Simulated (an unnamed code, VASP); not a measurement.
## MoS2 (monolayer MoS2) in two plane-wave programs

Aim: how closely do two programs agree when they are given the same cell, functional and k mesh? Of the first pair: The structure shown is the start of the unnamed-code relaxation below; VASP solves that cell, so the two are compared at the walk's first step.

Method: plane waves, with VASP 6.6.1 beside it; PBE and PBEsol, in the unnamed code.

### Step 1. Starting point

The cell holds 3 atoms: 1 Mo and 2 S. Cell: a = 3.160 Å, b = 3.160 Å, c = 20.000 Å, α = 90.0°, β = 90.0°, γ = 120.0°. Vacuum lies along c.

### Step 2. The unnamed code: relaxation, PBE

The unnamed code runs on its default PAW (the set named soft_2) files.

The two programs are compared at the cell with which this relaxation starts, whose forces are those of its first step.

File input.yaml:

```yaml
crystal:
  lattice:
    - [3.16, 0.0, 0.0]
    - [-1.58, 2.736640276, 0.0]
    - [0.0, 0.0, 20.0]
  atoms:
    - { symbol: Mo, position: [0.3333333333, 0.6666666667, 0.5] }
    - { symbol: S, position: [0.6666666667, 0.3333333333, 0.5793] }
    - { symbol: S, position: [0.6666666667, 0.3333333333, 0.4207] }
hamiltonian:
  xc: pbe
kpoints:
  mp_grid: { grid: [12, 12, 1] }
scf:
  occupations: { method: fermi_dirac, width: 0.02 }
  convergence: { dr2_threshold: 1.0e-09 }
relax:
  cell: { fix: [c, alpha, beta] }
  f_tol: 0.003
  max_steps: 40
```

Launch:

```console
$ dft run input.yaml --threads 2 --pin off --max-ram 4096MiB --backend cpu --events-out ev --progress --plain --runs-dir out
```

Numbers of over 12 decimals in the logs are rounded to 6 here.

What it wrote:

```text
Warning: relax.cell: scf.convergence.dr2_threshold = 1e-9 eV is looser than the 3e-10 eV advised for a relaxation that steers and ends on the stress (1e-10 eV for each atom of the cell: 3). What an SCF threshold leaves in a stress goes as its square root, and in the free energy as the threshold itself, and one threshold admits the most on a small cell: [figures from the program's tests cut] Set scf.convergence.dr2_threshold to 3e-10 eV or tighter. The threshold is an SCF's pass mark: one that does not reach it within its budget of iterations ends unconverged, or closes short of it on a stop that the run arms, and scf.convergence.dr2_threshold's page says what that costs each kind of run
Engine: dft, aarch64-unknown-linux-gnu
Pseudopotentials: kind: paw
Pseudopotential: Mo, paw, valence charge 14, recommended cutoff 420 eV (normal), Mo.paw
Pseudopotential: S, paw, valence charge 6, recommended cutoff 420 eV (normal), S.paw
Functional definition: PBE
  parameter kappa = 0.804
  parameter beta = 0.066725
  exchange = pbe_x(kappa = kappa, mu = beta*pi^2/3)
  correlation = pbe_c(beta = beta)
Crystal: 3 atoms, lattice volume = 172.956 Å³
Basis set: ecut = 420 eV, 3355 PW (Γ), exchange–correlation on 48×48×270 points (8 copies of the dense FFT grid, shifted against one another)
Bands: 17, of which v1, the nominal top of the filled ones, is band 13 counted from 1 (12 counted from 0)
Symmetry: 12 space group operations
Space group: P-6m2 (ITA 187), of the structure as read, at distance tolerance 5.6e-5 Å
k-points: 19 of 144 (time reversal used)
Non-local potential: Mo, projectors of the file, l = 0: 3, l = 1: 2, l = 2: 2, l = 3: 1
Non-local potential: S, projectors of the file, l = 0: 2, l = 1: 2, l = 2: 2
PAW form: soft (Blöchl's): semilocal exchange-correlation on the pseudo side does not see the compensation charge
PAW one-centre angular grid: Mo, 590 points (default); XC on 64 Gauss nodes
PAW one-centre angular grid: S, 110 points (default); XC on 64 Gauss nodes
Initial density: superposition of atomic densities (neutral atoms: chi_scale 0, normalization atom), corrected by the library's trained network
Initial wavefunctions: pseudopotential atomic-orbital guess
Functional: x = pbe(κ = 0.804, μ = 0.219515), c = pbe(β = 0.066725)
SCF iter   1: F=—  HF=-6762.798239 eV  |F-HF|=—  |Δ(HF+E_count)|=         —  Δρ=3.06e-3  dr2=4.73e-3  ethr=1.77e-3  ⟨swp⟩=10.5  Hψ=2355  notcnv=0
preconditioner: auto → none  [insulator: Δε(μ)=1.791 eV  Ē_g=8.017 eV  σ=0.020 eV  W_gap=1.00  n_scr=12 (ndim 8)  ℏωp=12.0 eV  f_vac=0.660  D(μ)=0.00/eV (n_scr^D=0)  ε∞_Penn≈3.2]
SCF iter   2: F=—  HF=-6762.804092 eV  |F-HF|=—  |Δ(HF+E_count)|=   5.85e-3  Δρ=1.77e-3  dr2=4.96e-3  ethr=1.82e-5  ⟨swp⟩=2.7  Hψ=805  notcnv=0
SCF iter   3: F=—  HF=-6762.807119 eV  |F-HF|=—  |Δ(HF+E_count)|=   3.03e-3  Δρ=1.79e-3  dr2=1.35e-2  ethr=1.82e-5  ⟨swp⟩=2.8  Hψ=556  notcnv=0  recentre
SCF iter   4: F=—  HF=-6762.804713 eV  |F-HF|=—  |Δ(HF+E_count)|=   2.41e-3  Δρ=1.21e-3  dr2=5.98e-4  ethr=1.82e-5  ⟨swp⟩=2.0  Hψ=509  notcnv=0
SCF iter   5: F=—  HF=-6762.806201 eV  |F-HF|=—  |Δ(HF+E_count)|=   1.49e-3  Δρ=4.19e-4  dr2=6.82e-5  ethr=2.30e-6  ⟨swp⟩=2.1  Hψ=517  notcnv=0
SCF iter   6: F=—  HF=-6762.806401 eV  |F-HF|=—  |Δ(HF+E_count)|=   2.01e-4  Δρ=2.85e-5  dr2=7.18e-7  ethr=2.62e-7  ⟨swp⟩=2.6  Hψ=614  notcnv=0
SCF iter   7: F=—  HF=-6762.806366 eV  |F-HF|=—  |Δ(HF+E_count)|=   3.52e-5  Δρ=7.33e-6  dr2=5.20e-8  ethr=2.76e-9  ⟨swp⟩=2.4  Hψ=595  notcnv=0
SCF iter   8: F=—  HF=-6762.806366 eV  |F-HF|=—  |Δ(HF+E_count)|=   7.15e-8  Δρ=2.09e-6  dr2=3.02e-9  ethr=2.00e-10  ⟨swp⟩=2.0  Hψ=458  notcnv=0
SCF iter   9: F=-6762.806366 eV  HF=-6762.806366 eV  |F-HF|=1.66e-9  |Δ(HF+E_count)|=   1.24e-8  Δρ=5.62e-7  dr2=2.97e-10  ethr=3.85e-12  ⟨swp⟩=6.0  Hψ=1378  notcnv=0
SCF 1 converged in 9 iterations: F = -6762.806366 eV  dr2 = 2.97e-10
  greatest PAW one-centre occupation: 0.998 electrons in one spin orbital (limit 2), on the Mo atom at site 0 (counted from 0), in its partial waves of l = 0
relax step   1: F+E_penalty+E_count = -6762.80636630 eV  Δ(F+E_penalty+E_count) = +0.000e0 eV  max|allowed force component| = 2.753e-1 eV/Å  Δτ_max = 0.0000 Å  P = -0.014 GPa  Ω = 172.956 Å³  fix = [c, alpha, beta]  reactions: c -0.809 GPa  (9 SCF iters, accepted)
[...]
relax step   2: F+E_penalty+E_count = -6762.80513971 eV  Δ(F+E_penalty+E_count) = +1.227e-3 eV  max|allowed force component| = 3.058e-1 eV/Å  Δτ_max = 0.0479 Å  P = +0.044 GPa  Ω = 178.511 Å³  energy of the carried Pulay correction = -1.886e-4 eV  fix = [c, alpha, beta]  (8 SCF iters, rejected (line search))
[...]
relax step   3: F+E_penalty+E_count = -6762.81592250 eV  Δ(F+E_penalty+E_count) = -9.556e-3 eV  max|allowed force component| = 4.800e-3 eV/Å  Δτ_max = 0.0231 Å  P = -0.012 GPa  Ω = 175.693 Å³  energy of the carried Pulay correction = -9.370e-5 eV  fix = [c, alpha, beta]  reactions: c -0.014 GPa  (8 SCF iters, accepted)
[...]
relax step   4: F+E_penalty+E_count = -6762.81592503 eV  Δ(F+E_penalty+E_count) = -2.531e-6 eV  max|allowed force component| = 4.321e-4 eV/Å  Δτ_max = 0.0002 Å  P = -0.001 GPa  Ω = 175.670 Å³  energy of the carried Pulay correction = -9.293e-5 eV  fix = [c, alpha, beta]  reactions: c -0.001 GPa  (5 SCF iters, accepted)
[...]
relax step   5: F+E_penalty+E_count = -6762.81601733 eV  Δ(F+E_penalty+E_count) = -9.230e-5 eV  max|allowed force component| = 4.770e-4 eV/Å  Δτ_max = 0.0000 Å  P = -0.001 GPa  Ω = 175.670 Å³  fix = [c, alpha, beta]  reactions: c -0.001 GPa  stress off target by 1.54e-3 GPa on what of the cell is left free  SCF on the basis re-selected at this cell (its energy is not comparable with the rows above)  (4 SCF iters)
basis re-selected at this cell: Δ(F+E_penalty+E_count) = -9.230e-5 eV, ΔP = -0.000 GPa vs the last step (what re-selecting the basis moved, of the pressure what is left beyond the Pulay correction that the steps carried, after the strain that the cell walked since its last selection, with what the two solves' SCF thresholds leave and, on support functions, any second-order correction that the steps lacked; it is no m [...]
SCF converged after 4 iterations
Free energy (F): -6762.816017 eV
Harris-Foulkes:  -6762.816016 eV  (|F-HF|=1.49e-6)
Internal energy: -6762.816017 eV  (E = F + TS)
E sigma→0 (E₀):  -6762.816017 eV
Fermi energy:    -0.177160 eV
--- Per-component energies (eV) ---
  E_band       = -447.760616
  E_kinetic    = 654.894009
  E_local      = -15974.815925  (includes V_loc(G=0)·N_el)
  E_nonlocal   = 199.061619
  E_hartree    = 7615.355741
  E_xc         = -378.034293
  E_vxc        = -404.343071  (∫ρ·V_xc dr)
  E_paw        = -4401.470739  (= ΣΔE_a)
  E_vpaw       = -153.267955  (= ΣTr[D̂ρ^β])
  E_aug_tail   = 0.000042  (compensation charges beyond the density's cutoff)
  E_ewald      = 5522.193529
  E_smearing   = -0.000000  (= −TS)
  E_closure    = 0.000000  (closes the sum)
  Σ components = -6762.816017   (vs F -6762.816017, Δ=0.00e0)
--- Forces (eV/Å), atoms counted from 1 ---
  atom   1  Mo    -0.00000000    -0.00000000     0.00000000
  atom   2  S     -0.00000000    -0.00000000    -0.00047695
  atom   3  S     -0.00000000    -0.00000000     0.00047695
  max |Σ_I F_I| component: 1.99e-16 eV/Å
--- Stress (GPa, compression-positive) ---
       -0.001537      -0.000000      -0.000000
        0.000000      -0.001537      -0.000000
       -0.000000      -0.000000      -0.001349
  P = ⅓ Tr σ = -0.0015 GPa (-0.015 kbar)
--- Relaxed structure (4 steps of the walk, 3 accepted, 1 SCFs on fresh bases) ---
  F+E_penalty+E_count = -6762.81601733 eV   max|allowed force component| = 4.770e-4 eV/Å   (the final SCF, on the basis selected at the relaxed cell)
  cell:  # Å, volume = 175.6703 Å³
    - [3.184702, 0.0, 0.0]
    - [-1.592351, 2.758033, 0.0]
    - [0.0, 0.0, 20.0]
  atoms:
    - { symbol: Mo, position: [0.333333, 0.666667, 0.5] }
    - { symbol: S, position: [0.666667, 0.333333, 0.578135] }
    - { symbol: S, position: [0.666667, 0.333333, 0.421865] }
```

Elapsed: 20 s, on 2 threads of Arm Neoverse N1, shared host; peak memory 0.39 GiB.

Reading the cycles: dr2 is the Hartree energy of the density residual (eV), the measure of convergence; HF is the Harris–Foulkes estimate of the energy, which meets the free energy F at convergence.

### Step 3. VASP: single point, PBE, start cell, pair 1

The same cell, functional, mesh and smearing now go to VASP, with its own data sets.

Lines of VASP's logs that name or quote its potential files are left out.

File INCAR:

```
SYSTEM = MoS2
PREC = Accurate
ENCUT = 400
EDIFF = 1E-06
NELM = 120
ISMEAR = -1
SIGMA = 0.02
LREAL = .FALSE.
ALGO = Normal
GGA = PE
NBANDS = 19
LASPH = .TRUE.
LORBIT = 11
LWAVE = .FALSE.
LCHARG = .FALSE.
ISIF = 2
GGA_COMPAT = .FALSE.
EFERMI = MIDGAP
```

File POSCAR:

```
MoS2
1.0
    3.1600000000      0.0000000000      0.0000000000
   -1.5800000000      2.7366400000      0.0000000000
    0.0000000000      0.0000000000     20.0000000000
Mo S
1 2
Direct
    0.3333333942      0.6666667885      0.5000000000
    0.6666666058      0.3333332115      0.5793000000
    0.6666666058      0.3333332115      0.4207000000
```

File KPOINTS:

```
Automatic mesh
0
Gamma
12 12 1
0 0 0
```

The projector-augmented-wave data sets are Mo_sv and S (PBE family, release 64).

Launch:

```console
$ mpirun -np 1 vasp_std
```

What it wrote:

```text
[banner, memory and clock lines left out]
running    1 mpi-ranks, on    1 nodes
 distrk:  each k-point on    1 cores,    1 groups
 distr:  one band on    1 cores,    1 groups

 POSCAR found type information on POSCAR MoS
 POSCAR found :  2 types and       3 ions
 LDA part: xc-table for (Slater+PW92), standard interpolation
 POSCAR, INCAR and KPOINTS ok, starting setup
 FFT: planning ... GRIDC
 FFT: planning ... GRID_SOFT
 FFT: planning ... GRID
 WAVECAR not read
 entering main loop
       N       E                     dE             d eps       ncg     rms          rms(c)
DAV:   1     0.133317529589E+03    0.13332E+03   -0.12591E+04  1010   0.894E+02
DAV:   2    -0.134577016799E+02   -0.14678E+03   -0.14457E+03   979   0.218E+02
DAV:   3    -0.231877791588E+02   -0.97301E+01   -0.96442E+01   932   0.510E+01
DAV:   4    -0.233427339920E+02   -0.15495E+00   -0.15474E+00   950   0.687E+00
DAV:   5    -0.233458310522E+02   -0.30971E-02   -0.30968E-02   952   0.943E-01    0.234E+01
DAV:   6    -0.222803076717E+02    0.10655E+01   -0.11815E+01   787   0.208E+01    0.898E+00
DAV:   7    -0.220767363208E+02    0.20357E+00   -0.61999E+00   803   0.141E+01    0.591E+00
DAV:   8    -0.218432606640E+02    0.23348E+00   -0.12112E+00   805   0.666E+00    0.165E+00
DAV:   9    -0.218446476326E+02   -0.13870E-02   -0.47603E-02   898   0.132E+00    0.886E-01
DAV:  10    -0.218396319695E+02    0.50157E-02   -0.24571E-02   819   0.992E-01    0.152E-01
DAV:  11    -0.218392178132E+02    0.41416E-03   -0.85846E-04   913   0.200E-01    0.628E-02
DAV:  12    -0.218390253904E+02    0.19242E-03   -0.24647E-04   926   0.813E-02    0.308E-02
DAV:  13    -0.218389884612E+02    0.36929E-04   -0.23188E-04   926   0.739E-02    0.573E-02
DAV:  14    -0.218392905836E+02   -0.30212E-03   -0.12259E-04   907   0.581E-02    0.184E-02
DAV:  15    -0.218393496449E+02   -0.59061E-04   -0.17314E-05   897   0.221E-02    0.928E-03
DAV:  16    -0.218394330356E+02   -0.83391E-04   -0.50843E-06   801   0.101E-02    0.349E-03
DAV:  17    -0.218394505371E+02   -0.17501E-04   -0.49322E-07   722   0.267E-03    0.288E-03
DAV:  18    -0.218394632958E+02   -0.12759E-04   -0.22240E-06   738   0.523E-03    0.213E-03
DAV:  19    -0.218394753178E+02   -0.12022E-04   -0.63090E-07   653   0.349E-03    0.797E-04
DAV:  20    -0.218394784099E+02   -0.30920E-05   -0.84307E-08   599   0.114E-03    0.884E-04
DAV:  21    -0.218394833173E+02   -0.49075E-05   -0.20481E-07   689   0.115E-03    0.556E-04
DAV:  22    -0.218394838169E+02   -0.49954E-06   -0.13281E-08   499   0.649E-04
   1 F= -.21839484E+02 E0= -.21839484E+02  d E =-.103447E-20
```

Parts of OUTCAR (step 3):

```text
ion  position               nearest neighbor table
   1  0.333  0.667  0.500-   2 2.42   3 2.42   2 2.42   3 2.42   2 2.42   3 2.42
   2  0.667  0.333  0.579-   1 2.42   1 2.42   1 2.42
   3  0.667  0.333  0.421-   1 2.42   1 2.42   1 2.42

  LATTYP: Found a hexagonal cell.
 ALAT       =     3.1600000000
 C/A-ratio  =     6.3291139241

 Subroutine GETGRP returns: Found 12 space group operations
 (whereof 12 operations were pure point group operations)

The static configuration has the point symmetry D_3h.

 Found     19 irreducible k-points:

   k-points           NKPTS =     19   k-points in BZ     NKDIM =     19   number of bands    NBANDS=     19

   dimension x,y,z NGX =    24 NGY =   24 NGZ =  140
   dimension x,y,z NGXF=    48 NGYF=   48 NGZF=  280

   ENCUT  =  400.0 eV  29.40 Ry    5.42 a.u.   5.15  5.15 32.61*2*pi/ulx,y,z

   NELECT =      26.0000    total number of electrons

 k-points in reciprocal lattice and weights: Automatic mesh
   0.00000000  0.00000000  0.00000000       0.007
   0.08333333 -0.00000000  0.00000000       0.042
   0.16666667 -0.00000000  0.00000000       0.042
   0.25000000 -0.00000000  0.00000000       0.042
   0.33333333 -0.00000000  0.00000000       0.042
   0.41666667  0.00000000  0.00000000       0.042
   0.50000000 -0.00000000  0.00000000       0.021
   0.08333333  0.08333333  0.00000000       0.042
   0.16666667  0.08333333  0.00000000       0.083
[...]
0.33333333  0.25000000  0.00000000       0.083
   0.33333333  0.33333333  0.00000000       0.014

 average (electrostatic) potential at core
       1 -83.5396       2 -93.2264       3 -93.2264

 E-fermi :  -1.0328

 k-point     1 :       0.0000    0.0000    0.0000
  band No.  band energies     occupation
    ...
      9      -4.4121      2.00000
     10      -3.8374      2.00000
     11      -3.3185      2.00000
     12      -3.3185      2.00000
     13      -2.0854      2.00000
     14       0.8661      0.00000
     15       0.8661      0.00000
     16       1.0552      0.00000
     17       1.0552      0.00000
     18       3.4123      0.00000
    ...

 k-point     2 :       0.0833   -0.0000    0.0000
  band No.  band energies     occupation
    ...
      9      -4.3032      2.00000
     10      -4.2359      2.00000
     11      -3.4860      2.00000
     12      -3.0908      2.00000
     13      -2.1243      2.00000
     14       0.7276      0.00000
     15       0.7611      0.00000
     16       0.9402      0.00000
     17       1.0427      0.00000
     18       3.5898      0.00000
    ...

 k-point     3 :       0.1667   -0.0000    0.0000
  band No.  band energies     occupation
    ...
      9      -4.8617      2.00000
     10      -4.0008      2.00000
     11      -3.8796      2.00000
     12      -3.0576      2.00000
     13      -2.3229      2.00000
     14       0.2944      0.00000
     15       0.6669      0.00000
     16       0.6755      0.00000
     17       1.4420      0.00000
     18       4.0112      0.00000
    ...

  Total        0.2886463      0.2886462     -1.0208190     -0.0000000      0.0000000      0.0000000
  in kB        2.6738795      2.6738790     -9.4563725     -0.0000000      0.0000000      0.0000000
  external PRESSURE =      -1.3695380 kB  Pullay stress =       0.0000000 kB

  energy-cutoff  :      400.00
  volume of cell :      172.96
      direct lattice vectors                 reciprocal lattice vectors
     3.160000000  0.000000000  0.000000000     0.316455696  0.182705800  0.000000000
    -1.580000000  2.736640000  0.000000000     0.000000000  0.365411600  0.000000000
     0.000000000  0.000000000 20.000000000     0.000000000  0.000000000  0.050000000

 POSITION                                       TOTAL-FORCE (eV/Angst)
 -----------------------------------------------------------------------------------
     -0.00000      1.82443     10.00000         0.000000     -0.000000      0.000000
      1.58000      0.91221     11.58600        -0.000000      0.000000     -0.282954
      1.58000      0.91221      8.41400        -0.000000      0.000000      0.282954
 -----------------------------------------------------------------------------------
    total drift:                                0.000000     -0.000279     -0.000000

  FREE ENERGIE OF THE ION-ELECTRON SYSTEM (eV)
  ---------------------------------------------------
  free  energy   TOTEN  =       -21.8394838169 eV

  energy  without entropy=      -21.8394838169  energy(sigma->0) =      -21.83948382

 total charge
# of ion       s       p       d       tot
------------------------------------------
    1        2.288   6.218   3.926  12.431
    2        1.364   2.332   0.000   3.696
    3        1.364   2.332   0.000   3.696
--------------------------------------------------
tot          5.015  10.882   3.926  19.824

[... 3 further parts left out ...]
```

### Step 4. Differences

Known differences besides the potentials themselves: the cutoff is 420 eV in the unnamed code and 400 eV in VASP. Total energies have different zeros and are not compared.

Forces (eV/Å; atoms numbered as in POSCAR):

```csv
atom,"unnamed code x, y, z","VASP x, y, z"
Mo1,"0.000, 0.000, 0.000","0.000, 0.000, 0.000"
S2,"0.000, 0.000, -0.275","0.000, 0.000, -0.283"
S3,"0.000, 0.000, 0.275","0.000, 0.000, 0.283"
```

The forces differ by 3.6 meV/Å r.m.s., which is 2.7 % of the r.m.s. force of 0.133 eV/Å (both taken over all components). Where the cell holds vacuum, a pressure given here is an average over it and none of the material.

### Step 5. The unnamed code: relaxation, PBE

This run makes the geometry at which the two programs are then compared.

The structure compared here is the end of the unnamed-code relaxation.

This is the run of step 2 again, met here at its other cell.

### Step 6. VASP: single point, PBE, cell relaxed in part, pair 2

The same cell, functional, mesh and smearing now go to VASP, with its own data sets.

Changes to INCAR since step 3:

```diff
@@ -2,3 +2,3 @@
 PREC = Accurate
-ENCUT = 400
+ENCUT = 500
 EDIFF = 1E-06
```

File POSCAR:

```
MoS2
1.0
    3.1847020343      0.0000000000      0.0000000000
   -1.5923510171      2.7580328652      0.0000000000
    0.0000000000      0.0000000000     20.0000000000
Mo S
1 2
Direct
    0.3333333333      0.6666666667      0.5000000000
    0.6666666667      0.3333333333      0.5781352047
    0.6666666667      0.3333333333      0.4218647953
```

KPOINTS is that of step 3.

Launch:

```console
$ mpirun -np 1 vasp_std
```

What it wrote:

```text
[... set-up lines as in an earlier step ...]
 entering main loop
       N       E                     dE             d eps       ncg     rms          rms(c)
DAV:   1     0.147952546791E+03    0.14795E+03   -0.13519E+04   978   0.106E+03
DAV:   2    -0.132357318098E+02   -0.16119E+03   -0.15888E+03  1005   0.235E+02
DAV:   3    -0.232297739600E+02   -0.99940E+01   -0.99369E+01   960   0.534E+01
DAV:   4    -0.233758537461E+02   -0.14608E+00   -0.14574E+00   918   0.695E+00
[...]
DAV:  21    -0.218525571721E+02   -0.41003E-05   -0.12246E-07   674   0.940E-04    0.441E-04
DAV:  22    -0.218525583045E+02   -0.11325E-05   -0.31213E-08   527   0.601E-04    0.125E-04
DAV:  23    -0.218525584747E+02   -0.17014E-06   -0.51616E-09   472   0.235E-04
   1 F= -.21852558E+02 E0= -.21852558E+02  d E =-.181220E-19
```

Hardware: 1 MPI rank of Intel Xeon Platinum 8559C (Emerald Rapids), shared host.

From OUTCAR (step 6):

```text
  Total       -0.0368631     -0.0368631     -0.0594300     -0.0000000      0.0000000      0.0000000
  in kB       -0.3362046     -0.3362046     -0.5420234     -0.0000000      0.0000000      0.0000000
  external PRESSURE =      -0.4048109 kB  Pullay stress =       0.0000000 kB

 POSITION                                       TOTAL-FORCE (eV/Angst)
 -----------------------------------------------------------------------------------
     -0.00000      1.83869     10.00000         0.000000     -0.000000      0.000000
      1.59235      0.91934     11.56270        -0.000000      0.000000     -0.011974
      1.59235      0.91934      8.43730         0.000000      0.000000      0.011974
 -----------------------------------------------------------------------------------
    total drift:                                0.000000     -0.000000     -0.000000

  FREE ENERGIE OF THE ION-ELECTRON SYSTEM (eV)
  ---------------------------------------------------
  free  energy   TOTEN  =       -21.8525584747 eV

  energy  without entropy=      -21.8525584747  energy(sigma->0) =      -21.85255847

[... 1 part as in an earlier step ...]

[... 2 further parts left out ...]
[key lines of the parts left out:]
E-fermi :  -1.1979
```

(Continued in part 2 of 2.)

[Lines on the potential files, build, host, timing and source positions are cut from VASP's logs without a mark.]

[Logs are printed without paths, hosts, clocks, repeated set-up lines and the standing remarks that a program may print on its own settings, such as how far it seeks lower states.]

[Hosts, paths, dates, database ids (printed as entryN), source tags and the programs' standing remarks are cut or masked in the printed files.]

[VASP runs that did not converge can be left out without a line of their own.]
